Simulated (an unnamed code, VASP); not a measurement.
## K3W: VASP beside the unnamed code

The input INCAR:

```
SYSTEM = K3W
  ALGO = Normal
  EDIFF = 1E-7
  EDIFFG = -0.01
  ENCUT = 600
  GGA = PE
  IBRION = 2
  ISIF = 3
  ISMEAR = 0
  LASPH = .TRUE.
  LCHARG = .FALSE.
  LREAL = .FALSE.
  LWAVE = .FALSE.
  NELM = 100
  NSW = 100
  PREC = Accurate
  SIGMA = 0.1
```

KPOINTS

```
k-points
0
G
  10 10 10
  0 0 0
```

The input POSCAR:

```
K3W
1.0
    0.0000000000      4.0271676700      4.0271676700
    4.0271676700      0.0000000000      4.0271676700
    4.0271676700      4.0271676700      0.0000000000
K W
3 1
Direct
    0.7500000000      0.7500000000      0.7500000000
    0.5000000000      0.5000000000      0.5000000000
    0.2500000000      0.2500000000      0.2500000000
    0.0000000000      0.0000000000      0.0000000000
```

Input for the unnamed code:

```yaml
crystal:
  lattice:
    - [0.0, 4.02716767, 4.02716767]
    - [4.02716767, 0.0, 4.02716767]
    - [4.02716767, 4.02716767, 0.0]
  atoms:
    - { symbol: K, position: [0.75, 0.75, 0.75] }
    - { symbol: K, position: [0.5, 0.5, 0.5] }
    - { symbol: K, position: [0.25, 0.25, 0.25] }
    - { symbol: W, position: [0.0, 0.0, 0.0] }
basis:
  ecutwfc: 420
kpoints:
  mp_grid: { grid: [10, 10, 10] }
hamiltonian:
  xc: pbe
scf:
  occupations: { method: gaussian, width: 0.1 }
output:
  forces: true
  stress: true
  eigenvalues: true
  write_density: true
  write_potential: true
  elf: true
  volumetric_format: npy
relax:
  adjacent_minimum: "off"
  f_tol: 0.01
  max_steps: 80
  cell: { stress_tol: 0.05 }
```

Alike in both runs: task relaxation of cell and atoms; functional PBE; k mesh 10 × 10 × 10; occupations gaussian, width 0.1 eV; no spin polarisation.

|  | VASP | unnamed code |
| --- | --- | --- |
| version | VASP 6.6.1 | unnamed code |
| potentials or method | VASP PAW PBE potentials, release 64 (K_sv, W_sv) | scalar-relativistic, plane waves, PAW |
| plane-wave cutoff (eV) | 600 | 420 |
| valence electrons in the cell | 41 | 41 |

The unnamed code gave:

| Property | Result |
| --- | --- |
| gap on the k mesh at the Fermi level, each at its own relaxed structure (eV) | none |
| relaxed volume (Å³/atom) | 39.97 |
| relaxed cell length with the largest relative difference (Å) | 6.092 |
| energy change over the relaxation (meV/atom) | -63 |

Task: Which values does VASP return?

Result: gap on the k mesh at the Fermi level, each at its own relaxed structure (eV): none; relaxed volume (Å³/atom): 40.04; relaxed cell length with the largest relative difference (Å): 6.096; energy change over the relaxation (meV/atom): -64.

A gap of «none» marks a metal or a gap that the smearing closes.

Caveats: the volume moved by over 15 % (VASP). Spin-orbit coupling is left out, which matters for the levels of W.

Run times:

|  | VASP | unnamed code |
| --- | --- | --- |
| wall time | not given | 91 s |
| run on | 1 core | 1 thread |
| processor | Intel Xeon 6975P-C (Granite Rapids) | Arm Neoverse N1 |
| launch command | `mpirun -np 1 vasp_std > vasp.out` | `dft run input.yaml --threads 1 --pin off --max-ram 2048MiB --backend cpu --events-out ev --progress --plain --runs-dir out` |

Each time is that of a single run on a shared host, so it is rough. The unnamed code's time covers its whole relaxation, of 5 steps. The unnamed code was a development build. These times show the scale of the cost.
